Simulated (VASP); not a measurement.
# CoGe (P4/mmm) in VASP: notebook, part 2 of 2

VASP 6.6.1. The steps go on from the part before.

## Step 4: Single point, r2SCAN

File POSCAR:

```
CoGe
1.0
    2.8616935883      0.0000000000      0.0000000000
    0.0000000000      2.8616935883      0.0000000000
    0.0000000000      0.0000000000      2.8919107470
Co Ge
1 1
Direct
    0.0000000000      0.0000000000      0.0000000000
    0.5000000000      0.5000000000      0.5000000000
```

File INCAR.step1:

```
PREC     = Accurate       # precision mode
ENCUT    = 520            # plane-wave cutoff, eV
ISMEAR   = 0              # smearing method
SIGMA    = 0.1            # smearing width, eV
LREAL    = False          # projectors in reciprocal space
LASPH    = True           # aspherical terms in the spheres
NELM     = 100            # most SCF steps
NBANDS   = 18             # bands
GGA      = PE             # functional
ALGO     = Normal         # electronic algorithm
EDIFF    = 1E-4           # SCF threshold, eV
LWAVE    = True           # write WAVECAR
LCHARG   = False          # write CHGCAR
```

File INCAR.step2:

```
PREC     = Accurate       # precision mode
ENCUT    = 520            # plane-wave cutoff, eV
EDIFF    = 1E-6           # SCF threshold, eV
ISMEAR   = 0              # smearing method
SIGMA    = 0.1            # smearing width, eV
LREAL    = False          # projectors in reciprocal space
LASPH    = True           # aspherical terms in the spheres
NELM     = 100            # most SCF steps
ALGO     = Normal         # electronic algorithm
ISIF     = 2              # what is computed and relaxed
LWAVE    = False          # write WAVECAR
LCHARG   = True           # write CHGCAR
METAGGA  = R2SCAN         # meta-GGA
LMIXTAU  = True         
LELF     = True           # ELF
LVHAR    = True         
NBANDS   = 18             # bands
ISTART   = 1
```

File KPOINTS:

```
Automatic mesh
0
Gamma
  14 14 14
```

Potentials or basis: VASP PAW PBE potentials, release 64 (Co, Ge_d).

The run is started by

```console
> cat potpaw_PBE.64/Co/POTCAR potpaw_PBE.64/Ge_d/POTCAR > POTCAR
> cp INCAR.step1 INCAR
> mpirun -np 1 vasp_std > vasp.out
> cp INCAR.step2 INCAR
> mpirun -np 1 vasp_std > vasp.out
```

OUTCAR:

```text
PREC = Accurate
   ENCUT = 520
   EDIFF = 1E-6
   ISMEAR = 0
   LREAL = False
   LASPH = True
   NELM = 100
   ISIF = 2
   METAGGA = R2SCAN
   ISTART = 1

 ion  position               nearest neighbor table
   1  0.000  0.000  0.000-   2 2.49   2 2.49   2 2.49   2 2.49   2 2.49   2 2.49   2 2.49   2 2.49

   2  0.500  0.500  0.500-   1 2.49   1 2.49   1 2.49   1 2.49   1 2.49   1 2.49   1 2.49   1 2.49

  LATTYP: Found a simple tetragonal cell.
 ALAT       =     2.8616935883
 C/A-ratio  =     1.0105591873

  Lattice vectors:

 A1 = (   2.8616935883,   0.0000000000,   0.0000000000)
 A2 = (   0.0000000000,   2.8616935883,   0.0000000000)
 A3 = (   0.0000000000,   0.0000000000,   2.8919107470)

Analysis of symmetry for initial positions (statically):
=====================================================================
 Subroutine PRICEL returns:
 Original cell was already a primitive cell.

 Routine SETGRP: Setting up the symmetry group for a
 simple tetragonal supercell.

 Subroutine GETGRP returns: Found 16 space group operations
 (whereof 16 operations were pure point group operations)
 out of a pool of 16 trial point group operations.

[... 161 lines left out ...]
  energy without entropy =      -26.72679034  energy(sigma->0) =      -26.73341954

 E-fermi :  11.0499     XC(G=0): -14.7765

 val. band max:       11.0441254841   @ k =   0.2143   0.2143   0.4286
 cond. band min:      11.0581477128   @ k =   0.4286   0.4286   0.2143
 fundamental gap:      0.0140222287
 Fermi energy:        11.0498643047

 k-point     1 :       0.0000    0.0000    0.0000
  band No.  band energies     occupation
      1     -14.9097      2.00000
      2     -14.8997      2.00000
      3     -14.7561      2.00000
      4     -14.7561      2.00000
      5     -14.7557      2.00000
      6      -3.8902      2.00000
[... 481 lines left out ...]
      5     -14.7670      2.00000
      6      -0.7500      2.00000
[... 10 lines left out ...]
     17      25.4753      0.00000
     18      27.0584      0.00000

 [... further k-points ...]

------------------------ aborting loop because EDIFF is reached ----------------------------------------

  FORCE on cell =-STRESS in cart. coord.  units (eV):
  Direction    XX          YY          ZZ          XY          YZ          ZX
  --------------------------------------------------------------------------------------
  -------------------------------------------------------------------------------------
  Total        0.0773949      0.0773949      0.1194070      0.0000000      0.0000000      0.0000000
  in kB        5.2359038      5.2359038      8.0780999      0.0000000      0.0000000      0.0000000
  external PRESSURE =       6.1833025 kB  Pullay stress =       0.0000000 kB

 VOLUME and BASIS-vectors are now :
 -----------------------------------------------------------------------------
  energy-cutoff  :      520.00
  volume of cell :       23.68
      direct lattice vectors                 reciprocal lattice vectors
     2.861693588  0.000000000  0.000000000     0.349443422  0.000000000  0.000000000
     0.000000000  2.861693588  0.000000000     0.000000000  0.349443422  0.000000000
     0.000000000  0.000000000  2.891910747     0.000000000  0.000000000  0.345792138

 POSITION                                       TOTAL-FORCE (eV/Angst)
 -----------------------------------------------------------------------------------
      0.00000      0.00000      0.00000         0.000000      0.000000      0.000000
      1.43085      1.43085      1.44596         0.000000      0.000000      0.000000
 -----------------------------------------------------------------------------------
    total drift:                                0.000000      0.000000     -0.000000

  FREE ENERGIE OF THE ION-ELECTRON SYSTEM (eV)
  ---------------------------------------------------
  free  energy   TOTEN  =       -26.7400487463 eV

  energy  without entropy=      -26.7267903405  energy(sigma->0) =      -26.73341954
```

OUTCAR.step1:

```text
PREC = Accurate
   ENCUT = 520
   ISMEAR = 0
   LREAL = False
   LASPH = True
[... 728 lines left out ...]
      0.00000      0.00000      0.00000         0.000000      0.000000      0.000000
      1.43085      1.43085      1.44596         0.000000      0.000000      0.000000
 -----------------------------------------------------------------------------------
    total drift:                                0.000000      0.000000     -0.000000

  FREE ENERGIE OF THE ION-ELECTRON SYSTEM (eV)
  ---------------------------------------------------
  free  energy   TOTEN  =       -11.5324300265 eV

  energy  without entropy=      -11.5178123801  energy(sigma->0) =      -11.52512120
```

OSZICAR.step1:

```text
N       E                     dE             d eps       ncg     rms          rms(c)
DAV:   1     0.122951028997E+03    0.12295E+03   -0.10669E+04 11436   0.319E+03
DAV:   2    -0.100295624671E+01   -0.12395E+03   -0.11978E+03 10404   0.417E+02
DAV:   3    -0.122844604911E+02   -0.11282E+02   -0.11102E+02 11088   0.105E+02
DAV:   4    -0.125223225948E+02   -0.23786E+00   -0.23758E+00 11794   0.159E+01
DAV:   5    -0.125295597450E+02   -0.72372E-02   -0.72364E-02 12860   0.258E+00    0.109E+01
DAV:   6    -0.144738314838E+02   -0.19443E+01   -0.32173E+01 11308   0.589E+01    0.137E+01
DAV:   7    -0.115558096227E+02    0.29180E+01   -0.11316E+01 10994   0.436E+01    0.203E+00
DAV:   8    -0.115430086033E+02    0.12801E-01   -0.20953E-01 11746   0.427E+00    0.106E+00
DAV:   9    -0.115328007490E+02    0.10208E-01   -0.40119E-02 12880   0.230E+00    0.146E-01
DAV:  10    -0.115324430002E+02    0.35775E-03   -0.13609E-03 14036   0.605E-01    0.755E-02
DAV:  11    -0.115324300265E+02    0.12974E-04   -0.20973E-04  6164   0.193E-01
   1 F= -.11532430E+02 E0= -.11525121E+02  d E =-.146176E-01
```

Wall time 3 min (1 thread of Intel Xeon 6975P-C, shared host); peak memory 0.25 GiB.

Results:

| Item | Value |
| --- | --- |
| Free energy | -26.7400 eV |
| Pressure | 0.6 GPa |
| Band gap on the k mesh | zero (an odd number of electrons rules out a gap without spin polarisation) |

Stress tensor (GPa, compression positive):
```
0.52 0.00 0.00
0.00 0.52 0.00
0.00 0.00 0.81
```

Caveat: the PAW data sets were made with another functional, which shifts forces and pressure a little; an odd number of electrons without spin polarisation forces a metal; a magnetic or distorted state may lie lower; the run has no spin polarisation. Spin polarisation is off, so any magnetic state and its effect on volume and gap are missing.

## Step 5: Relaxation of cell and atoms, PBEsol

File INCAR:

```
ALGO = Normal ; EDIFF = 1E-6
EDIFFG = -0.01 ; ENCUT = 600
GGA = PS ; IBRION = 2
ISIF = 3 ; ISMEAR = 0
LASPH = T ; LCHARG = F
LREAL = F ; LWAVE = F
NELM = 80 ; NSW = 100
PREC = Accurate ; SIGMA = 0.1
```

File KPOINTS:

```
k-points
0
Gamma
  14 14 14
```

File POSCAR:

```
CoGe
1.0
    2.8407669381      0.0000000000      0.0000000000
    0.0000000000      2.8407669381      0.0000000000
    0.0000000000      0.0000000000      2.9332168339
Co Ge
1 1
Direct
    0.0000000000      0.0000000000      0.0000000000
    0.5000000000      0.5000000000      0.5000000000
```

The run is started by

```console
> cat potpaw_PBE.64/Co/POTCAR potpaw_PBE.64/Ge_d/POTCAR > POTCAR
> mpirun -np 1 vasp_std > vasp.out
```

Wall time 7.8 min (1 thread of Intel Xeon 6975P-C, shared host); peak memory 0.28 GiB.

It converged, with:

```
Free energy                           : -12.8704 eV
Relaxed volume                        : 11.85 Å³/atom
Relaxed cell                          : a = 2.869 Å, b = 2.869 Å, c = 2.881 Å, α = 90.00°, β = 90.00°, γ = 90.00°
Space group after relaxing (to 0.1 Å) : Pm-3m (No. 221)
Energy gained by relaxing             : 0.2 meV/atom
Ionic steps                           : 21
Pressure after relaxing               : 0.0 GPa
Band gap on the k mesh                : zero (an odd number of electrons rules out a gap without spin polarisation)
```

Step by step:
```csv
step,energy change (eV),largest force (eV/Å),pressure (GPa),volume (Å³)
1,0.0000,0.0000,0.30,23.67
2,0.0000,0.0000,-0.33,23.75
3,0.0000,0.0000,-0.15,23.71
4,0.0000,0.0000,0.14,23.71
5,0.0000,0.0000,-0.09,23.71
6,0.0000,0.0000,0.06,23.71
7,-0.0001,0.0000,-0.05,23.71
8,-0.0001,0.0000,-0.11,23.73
9,-0.0002,0.0000,-0.29,23.75
10,-0.0002,0.0000,-0.34,23.75
11,-0.0002,0.0000,-0.26,23.74
12,-0.0003,0.0000,-0.07,23.72
13,-0.0003,0.0000,0.27,23.68
14,-0.0003,0.0000,0.14,23.69
15,-0.0003,0.0000,0.15,23.69
16,-0.0003,0.0000,0.19,23.68
17,-0.0003,0.0000,0.19,23.68
18,-0.0003,0.0000,0.17,23.68
19,-0.0003,0.0000,0.17,23.68
20,-0.0004,0.0000,0.34,23.68
21,-0.0004,0.0000,-0.04,23.71
```

Final structure:
```
Co Ge
1.0
     2.86874    0.00000    0.00000
     0.00000    2.86874    0.00000
     0.00000    0.00000    2.88093
Co Ge
1 1
Direct
  0.00000 0.00000 0.00000
  0.50000 0.50000 0.50000
```

Levels at points of the mesh, in eV from the Fermi level:
| k point | band 10 | band 11 | band 12 | band 13 | band 14 | band 15 |
| --- | --- | --- | --- | --- | --- | --- |
| (0.00, 0.00, 0.00) | -0.96 | -0.95 | 2.83 | 2.97 | 2.97 | 9.46 |
| (0.50, 0.00, 0.00) | -2.20 | -0.91 | -0.10 | 7.83 | 7.92 | 9.49 |
| (0.50, 0.50, 0.00) | -1.57 | -1.57 | -0.34 | 0.98 | 2.42 | 7.95 |
| (0.00, 0.00, 0.50) | -2.20 | -0.90 | -0.13 | 7.89 | 7.89 | 9.50 |
| (0.50, 0.00, 0.50) | -1.55 | -1.55 | -0.34 | 0.97 | 2.37 | 8.04 |
| (0.50, 0.50, 0.50) | -0.31 | -0.30 | 2.56 | 2.56 | 2.56 | 3.44 |

Caveat: the PAW data sets were made with another functional, which shifts forces and pressure a little; an odd number of electrons without spin polarisation forces a metal; a magnetic or distorted state may lie lower; the run has no spin polarisation. Spin polarisation is off, so any magnetic state and its effect on volume and gap are missing.

## Step 6: Overview

| task | level | cell | k mesh | cutoff (eV) | gap on the mesh (eV) | pressure (GPa) |
| --- | --- | --- | --- | --- | --- | --- |
| single point | PBEsol | a = 2.841, b = 2.841, c = 2.933 Å, 2 atoms | 8 × 8 × 6 | 520 | none | 0.4 |
| single point | PBEsol | a = 2.862, b = 2.862, c = 2.892 Å, 2 atoms | 14 × 14 × 14 | 520 | none | 0.2 |
| single point | r2SCAN | a = 2.862, b = 2.862, c = 2.892 Å, 2 atoms | 14 × 14 × 14 | 520 | none | 0.6 |
| relaxation of cell and atoms | PBEsol | relaxed from a = 2.841, b = 2.841, c = 2.933 Å, 2 atoms | 14 × 14 × 14 | 600 | none | 0.0 |

Alike in all rows: potentials or basis VASP PAW PBE potentials, release 64 (Co, Ge_d); no spin polarisation; smearing gaussian 0.1 eV.

Caveats: the PAW data sets were made with another functional, which shifts forces and pressure a little; an odd number of electrons without spin polarisation forces a metal; a magnetic or distorted state may lie lower; the run has no spin polarisation.

Total energies depend on the potentials used, so only differences within one code and one set of settings carry meaning.

The gap in the log of VASP goes by the Fermi energy; the results here count the filled bands.